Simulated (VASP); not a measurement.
Data:

```
CELL_PARAMETERS angstrom
      3.60958     0.00000     0.00000
     -1.80479     3.12599     0.00000
      0.00000     0.00000     5.99336
ATOMIC_POSITIONS crystal
  Si 0.33333 0.66667 0.00155
  Si 0.66667 0.33333 0.50155
  Ge 0.33333 0.66667 0.37345
  Ge 0.66667 0.33333 0.87345
```

The numbers are results of PBEsol GGA, VASP's PBE PAW potentials (set 64) (plane waves; VASP), not measurements. Settings: 500 eV cut-off, 10×10×5 Γ-centred mesh, first-order Methfessel-Paxton smearing of 0.10 eV, potentials Si Ge_d.

**Question.** The cell above is already compressed to about 30 GPa. Its ions, cell shape and volume are relaxed once more at an external pressure of 30.0 GPa. Which structure does the run end with?

**Answer.** 
```
CELL_PARAMETERS angstrom
      3.60857     0.00000     0.00000
     -1.80428     3.12511     0.00000
      0.00000     0.00000     6.00309
ATOMIC_POSITIONS crystal
  Si 0.33333 0.66667 0.00172
  Si 0.66667 0.33333 0.50172
  Ge 0.33333 0.66667 0.37328
  Ge 0.66667 0.33333 0.87328
```
Space group P6_3mc (186), at a tolerance of 0.03 Å.

**Question.** How do energy and volume change from the first to the last step?

**Answer.** The energy (σ→0) changes by -3.4 meV/atom and the volume by +0.1 %, in 7 ionic steps. The start was already close to relaxed at this pressure, so these small changes are a last adjustment and not the material's response to 30 GPa. At fixed pressure the run lowers the enthalpy, not the energy alone.

```json
[
 {"step": "1", "E(σ→0) (eV)": "-19.9269", "max force (eV/Å)": "0.000", "pressure (GPa)": "30.12", "volume (Å³)": "67.63"},
 {"step": "2", "E(σ→0) (eV)": "-19.9499", "max force (eV/Å)": "0.048", "pressure (GPa)": "29.77", "volume (Å³)": "67.75"},
 {"step": "3", "E(σ→0) (eV)": "-19.9373", "max force (eV/Å)": "0.021", "pressure (GPa)": "30.05", "volume (Å³)": "67.68"},
 {"step": "4", "E(σ→0) (eV)": "-19.9390", "max force (eV/Å)": "0.025", "pressure (GPa)": "29.92", "volume (Å³)": "67.69"},
 {"step": "5", "E(σ→0) (eV)": "-19.9381", "max force (eV/Å)": "0.023", "pressure (GPa)": "30.04", "volume (Å³)": "67.69"},
 {"step": "6", "E(σ→0) (eV)": "-19.9386", "max force (eV/Å)": "0.024", "pressure (GPa)": "29.97", "volume (Å³)": "67.69"},
 {"step": "7", "E(σ→0) (eV)": "-19.9404", "max force (eV/Å)": "0.004", "pressure (GPa)": "29.91", "volume (Å³)": "67.70"}
]
```

The structure was generated: SiGe was put into the wurtzite type (P6_3mc), which need not be its known phase. This run relaxes it under an external pressure of 30 GPa. Symmetry was kept, so distortions that lower it aren't found.
